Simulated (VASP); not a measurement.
Input:

```
CrAs
1.0
    3.45333     0.00000     0.00000
   -1.72666     2.99067     0.00000
    0.00000     0.00000     5.52315
Cr As
2 2
Direct
  0.00000   0.00000   0.00000
  0.00000   0.00000   0.50000
  0.33333   0.66667   0.25000
  0.66667   0.33333   0.75000
```

All values below come from LDA (Ceperley-Alder, Perdew-Zunger), VASP's LDA PAW potentials (set 64) (plane waves; VASP). Run with 400 eV cut-off, 11×11×6 Γ-centred mesh, tetrahedra with Blöchl corrections, potentials Cr_pv As.

The cores are frozen, which limits the accuracy of field gradients. The run starts ferromagnetic, with 1.6 μB on each Cr. The moments it ends with aren't given here, and antiferromagnetic or helical order isn't compared.

Q: Give the principal components of the electric field gradient (V/Å²) and the asymmetry η at each nucleus.

A: 
```json
[
 {"atom": "Cr1", "Vxx": "18.5", "Vyy": "18.5", "Vzz": "-37.0", "η": "0.00"},
 {"atom": "Cr2", "Vxx": "18.5", "Vyy": "18.5", "Vzz": "-37.0", "η": "0.00"},
 {"atom": "As3", "Vxx": "-8.5", "Vyy": "-8.5", "Vzz": "17.0", "η": "0.00"},
 {"atom": "As4", "Vxx": "-8.5", "Vyy": "-8.5", "Vzz": "17.0", "η": "0.00"}
]
```

The structure comes from a computed database's CrAs entry (P6_3/mmc); how it stands against other phases isn't given here. It was relaxed first, which changed the volume by -16 %.
